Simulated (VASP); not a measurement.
# H2CO in VASP: further runs

Runs on H2CO. Level: PBE+D3(BJ). Tasks: single point, relaxation of the atoms, molecular dynamics.

Everything below comes from runs of VASP 6.6.1. Logs are shortened: lines on timing, memory, paths and dates and some standing lists are left out, and cuts for length are marked.

### Step 1. The cell of the first run

The cell holds an amorphous packing of atoms, 24 atoms: a = 7.153 Å, b = 7.153 Å, c = 7.153 Å, α = 90.00°, β = 90.00°, γ = 90.00°.

### Step 2. Single point, PBE+D3(BJ)

Input file INCAR:

```
ALGO = Normal
EDIFF = 1E-6
ENCUT = 520
GGA = PE
ISIF = 2
ISMEAR = -1
IVDW = 12
LASPH = T
LCHARG = T
LELF = T
LREAL = Auto
LVHAR = T
LWAVE = F
NBANDS = 54
NELM = 60
PREC = Accurate
SIGMA = 0.02
```

Input file KPOINTS:

```
k-points
0
Gamma
  1 1 1
```

Input file POSCAR:

```
H2CO
1.0
    7.1530900000      0.0000000000      0.0000000000
    0.0000000000      7.1530900000      0.0000000000
    0.0000000000      0.0000000000      7.1530900000
O C H
6 6 12
Direct
    0.1559745509      0.5961199985      0.6239541233
    0.2737697974      0.9961569056      0.4647781588
    0.5231445431      0.5945123017      1.1663071484
    0.6563596991      0.4319252239      0.6403805908
    0.9168764828      1.0504551180      0.6558424401
    0.5531176037      0.0006151188      1.0500916387
    0.3217211023      0.6340197034      0.6173835363
    0.1130700159      0.9984775810      0.4121435631
    0.6668586583      0.6047037015      1.0759406075
    0.6452176612      0.2785229880      0.7155089619
    0.9351622865      0.9327996712      0.7729526680
    0.4050976571      0.0861445893      1.0782333229
    0.4158762157      0.6628044663      0.7377371178
    0.4042588588      0.6166425978      0.4880408327
    0.0466931075      1.1233606735      0.3335481589
    0.0276523852      0.8690090576      0.4040351792
    0.6790491941      0.5529917840      0.9270399226
    0.7882187978      0.6928614067      1.1385009835
    0.5914506877      0.1480758665      0.6309441095
    0.6831872659      0.2681638285      0.8684638387
    0.8429224293      0.9094251575      0.9031201900
    1.0502873583      0.8304662740      0.7702265734
    0.3887970094      0.2306835228      1.1428627348
    0.2618868209      0.0202989198      1.0420531547
```

Potentials or basis: VASP PAW PBE potentials, release 64 (O, C, H).

The run is started by

```sh
$ cat potpaw_PBE.64/O/POTCAR potpaw_PBE.64/C/POTCAR potpaw_PBE.64/H/POTCAR > POTCAR
$ mpirun -np 1 vasp_gam > vasp.out
```

OUTCAR:

```text
EDIFF = 1E-6
   ENCUT = 520
   GGA = PE
   ISIF = 2
   ISMEAR = -1
   IVDW = 12
   LASPH = T
   LREAL = Auto
   NELM = 60
   PREC = Accurate
 IVDW          = 12

 ion  position               nearest neighbor table
   1  0.156  0.596  0.624-   7 1.22
   2  0.274  0.996  0.465-   8 1.21
   3  0.523  0.595  0.166-   9 1.22
   4  0.656  0.432  0.640-  10 1.22
   5  0.917  0.050  0.656-  11 1.19
   6  0.553  0.001  0.050-  12 1.24
   7  0.322  0.634  0.617-  14 1.10  13 1.11   1 1.22
   8  0.113  0.998  0.412-  16 1.11  15 1.16   2 1.21
   9  0.667  0.605  0.076-  17 1.13  18 1.16   3 1.22
  10  0.645  0.279  0.716-  20 1.13  19 1.18   4 1.22
  11  0.935  0.933  0.773-  22 1.10  21 1.15   5 1.19
  12  0.405  0.086  0.078-  23 1.14  24 1.16   6 1.24
  13  0.416  0.663  0.738-   7 1.11
  14  0.404  0.617  0.488-   7 1.10
  15  0.047  0.123  0.334-   8 1.16
  16  0.028  0.869  0.404-   8 1.11
  17  0.679  0.553  0.927-   9 1.13
  18  0.788  0.693  0.139-   9 1.16
  19  0.591  0.148  0.631-  10 1.18
  20  0.683  0.268  0.868-  10 1.13
  21  0.843  0.909  0.903-  11 1.15
  22  0.050  0.830  0.770-  11 1.10
  23  0.389  0.231  0.143-  12 1.14
  24  0.262  0.020  0.042-  12 1.16

  LATTYP: Found a simple cubic cell.
 ALAT       =     7.1530900000

  Lattice vectors:

 A1 = (   7.1530900000,   0.0000000000,   0.0000000000)
 A2 = (   0.0000000000,   7.1530900000,   0.0000000000)
 A3 = (   0.0000000000,   0.0000000000,   7.1530900000)

Analysis of symmetry for initial positions (statically):
=====================================================================
 Subroutine PRICEL returns:
 Original cell was already a primitive cell.

 Routine SETGRP: Setting up the symmetry group for a
 simple cubic supercell.

 Subroutine GETGRP returns: Found  1 space group operations
 (whereof  1 operations were pure point group operations)
 out of a pool of 48 trial point group operations.

The static configuration has the point symmetry C_1 .

Analysis of symmetry for dynamics (positions and initial velocities):
=====================================================================
 Subroutine PRICEL returns:
 Original cell was already a primitive cell.

 Routine SETGRP: Setting up the symmetry group for a
 simple cubic supercell.
[... 125 lines left out ...]
   EDIFF  = 0.1E-05   stopping-criterion for ELM
   LREAL  =      T    real-space projection
   EDIFFG = 0.1E-04   stopping-criterion for IOM
   NSW    =      0    number of steps for IOM
   IBRION =     -1    ionic relax: 0-MD 1-quasi-New 2-CG
   NFREE  =      0    steps in history (QN), initial steepest desc. (CG)
   ISIF   =      2    stress and relaxation
   ISYM   =      2    0-nonsym 1-usesym 2-fastsym
   POTIM  = 0.5000    time-step for ionic-motion
   TEBEG  =    0.0;   TEEND  =   0.0 temperature during run
   PSTRESS=    0.0 pullay stress
   NELECT =      72.0000    total number of electrons
   NUPDOWN=      -1.0000    fix difference up-down
   EMIN   =  10.00;   EMAX   =-10.00  energy-range for DOS
   EFERMI =   0.00;   METHOD = LEGACY
   ISMEAR =    -1;   SIGMA  =   0.02  broadening in eV -4-tet -1-fermi 0-gaus
   EFERMI_NEDOS =   21; number of points for ismear=-14 and -15
   IALGO  =     38    algorithm
   IMIX   =      4    mixing-type and parameters
     AMIX     =   0.40;   BMIX     =  1.00
     AMIX_MAG =   1.60;   BMIX_MAG =  1.00
  volume/ion in A,a.u.               =      15.25       102.91
  Fermi-wavevector in a.u.,A,eV,Ry     =   0.952121  1.799247 12.334140  0.906534
  Thomas-Fermi vector in A             =   2.080654
   LORBIT       =      0    0 simple, 1 ext, 2 COOP (PROOUT), +10 PAW based schemes
   GGA     = PE    functional components
   LHFCALC =     F    Hartree Fock is set to
   AEXX    =    0.0000 exact exchange contribution
   IVDW    =    12    specifies the selected vdW correction
   LEPSILON=     F    determine dielectric tensor
   LRPA    =     F    only Hartree local field effects (RPA)
 non-spin polarized calculation
  energy-cutoff  :      520.00
  volume of cell :      366.00
 maximum number of plane-waves:      4898
 NGX is ok and might be reduce to    54
   NGX = 27   NGY = 27   NGZ = 27

 number of electron      71.9999997 magnetization

 Free energy of the ion-electron system (eV)
  ---------------------------------------------------
  ext. energy  EPLUGINS =         0.00000000
  ---------------------------------------------------
  free energy    TOTEN  =      -132.82466354 eV

  energy without entropy =     -132.82466354  energy(sigma->0) =     -132.82466354

 E-fermi :  -2.1885     XC(G=0):  -6.0063

 val. band max:       -2.7289150260   @ k =   0.0000   0.0000   0.0000
 cond. band min:      -0.3006521680   @ k =   0.0000   0.0000   0.0000
 fundamental gap:      2.4282628580
 Fermi energy:        -2.1885184420

 k-point     1 :       0.0000    0.0000    0.0000
  band No.  band energies     occupation
      1     -24.9078      2.00000
      2     -23.7990      2.00000
      3     -23.6616      2.00000
      4     -23.6387      2.00000
      5     -23.5196      2.00000
      6     -23.2802      2.00000
[... 40 lines left out ...]
     47       4.2526      0.00000
     48       4.6282      0.00000
 [bands above 48 left out]

------------------------ aborting loop because EDIFF is reached ----------------------------------------

 Edisp (eV)   -0.89229

 E8    (eV) :    -0.2088

  FORCE on cell =-STRESS in cart. coord.  units (eV):
  Direction    XX          YY          ZZ          XY          YZ          ZX
  --------------------------------------------------------------------------------------
  -------------------------------------------------------------------------------------
  Total      -1.23028    -2.18962    -1.59087    -0.62409    -2.43293    -1.13393
  in kB      -5.38561    -9.58515    -6.96407    -2.73198   -10.65023    -4.96383
  external pressure =       -7.31 kB  Pullay stress =        0.00 kB

 VOLUME and BASIS-vectors are now :
 -----------------------------------------------------------------------------
  energy-cutoff  :      520.00
  volume of cell :      366.00
      direct lattice vectors                 reciprocal lattice vectors
     7.153090000  0.000000000  0.000000000     0.139799723  0.000000000  0.000000000
     0.000000000  7.153090000  0.000000000     0.000000000  0.139799723  0.000000000
     0.000000000  0.000000000  7.153090000     0.000000000  0.000000000  0.139799723

 POSITION                                       TOTAL-FORCE (eV/Angst)
 -----------------------------------------------------------------------------------
      1.11570      4.26410      4.46320        -0.507224      0.128371      0.392759
      1.95830      7.12560      3.32460         1.076966      0.202449      0.535724
      3.74210      4.25260      1.18961        -0.061317     -0.612395     -0.164539
      4.69500      3.08960      4.58070         0.024892     -0.302369      0.035316
      6.55850      0.36091      4.69130        -0.662744      1.649616     -1.053885
      3.95650      0.00440      0.35831        -1.590792      1.321493      0.335539
[... 16 lines left out ...]
      2.78110      1.65010      1.02191         0.617216     -0.566338     -0.304558
      1.87330      0.14520      0.30081         0.950618      0.220818      0.086124
 -----------------------------------------------------------------------------------
    total drift:                                0.001552     -0.004938      0.008538

  FREE ENERGIE OF THE ION-ELECTRON SYSTEM (eV)
  ---------------------------------------------------
  free  energy   TOTEN  =      -133.7169488221 eV

  energy  without entropy=     -133.7169488221  energy(sigma->0) =     -133.71694882
```

OSZICAR:

```text
N       E                     dE             d eps       ncg     rms          rms(c)
DAV:   1     0.550207455796E+03    0.55021E+03   -0.36317E+04   108   0.118E+03
DAV:   2    -0.755457500476E+02   -0.62575E+03   -0.60463E+03   138   0.276E+02
DAV:   3    -0.141200447159E+03   -0.65655E+02   -0.64988E+02   128   0.960E+01
DAV:   4    -0.142603821367E+03   -0.14034E+01   -0.13978E+01   136   0.155E+01
DAV:   5    -0.142621055979E+03   -0.17235E-01   -0.17226E-01   144   0.170E+00    0.207E+01
DAV:   6    -0.134635142658E+03    0.79859E+01   -0.18589E+01   128   0.198E+01    0.107E+01
DAV:   7    -0.133215648051E+03    0.14195E+01   -0.19347E+00   136   0.684E+00    0.538E+00
DAV:   8    -0.132846830531E+03    0.36882E+00   -0.11646E+00   128   0.400E+00    0.150E+00
DAV:   9    -0.132825155823E+03    0.21675E-01   -0.11363E-01   120   0.154E+00    0.542E-01
DAV:  10    -0.132823448638E+03    0.17072E-02   -0.16469E-02   128   0.674E-01    0.214E-01
DAV:  11    -0.132824618446E+03   -0.11698E-02   -0.58241E-03   114   0.358E-01    0.106E-01
DAV:  12    -0.132824688763E+03   -0.70317E-04   -0.14548E-03   116   0.224E-01    0.557E-02
DAV:  13    -0.132824692144E+03   -0.33810E-05   -0.35309E-04   128   0.846E-02    0.264E-02
DAV:  14    -0.132824674730E+03    0.17414E-04   -0.64173E-05   108   0.393E-02    0.120E-02
DAV:  15    -0.132824666626E+03    0.81039E-05   -0.12458E-05   120   0.202E-02    0.666E-03
DAV:  16    -0.132824664428E+03    0.21982E-05   -0.35640E-06   120   0.868E-03    0.384E-03
DAV:  17    -0.132824663538E+03    0.88986E-06   -0.67540E-07    88   0.412E-03
   1 F= -.13371695E+03 E0= -.13371695E+03  d E =-.206509E-11
```

Run time: 35 s. Hardware: 1 thread of AMD EPYC 7R43 (Zen 3), shared host; peak memory 0.31 GiB.

What came out:

| Property | Result |
| --- | --- |
| Free energy | -133.7169 eV |
| Pressure | -0.7 GPa |
| Largest force | 3.461 eV/Å |
| Band gap on the k mesh | 2.43 eV |
| Dispersion energy per atom | -0.037 eV |

Forces on the atoms (eV/Å):
```
O   -0.507  0.128  0.393
O    1.077  0.202  0.536
O   -0.061 -0.612 -0.165
O    0.025 -0.302  0.035
O   -0.663  1.650 -1.054
O   -1.591  1.321  0.336
C    1.096 -0.712 -0.725
C   -1.295  0.357 -1.665
C    0.382  1.338  0.323
C   -0.358 -0.494 -0.799
C    0.202 -2.074  2.763
C    0.054 -0.913 -0.055
H   -0.521  0.388  0.447
H   -0.157  0.246 -0.304
H    0.510 -0.593  0.761
H    0.002 -0.095  0.158
H    0.133  0.089  0.518
H   -0.459 -0.870 -0.578
H    0.418  1.237  1.151
H   -0.165 -0.509 -0.523
H    0.054  0.705 -1.043
H    0.257 -0.142 -0.290
H    0.617 -0.566 -0.305
H    0.951  0.221  0.086
```

Stress tensor (GPa, compression positive):
```
-0.54 -0.27 -0.50
-0.27 -0.96 -1.07
-0.50 -1.07 -0.70
```

Caveat: the k points lie up to 0.88 Å⁻¹ apart.

(Continued in part 2 of 3.)
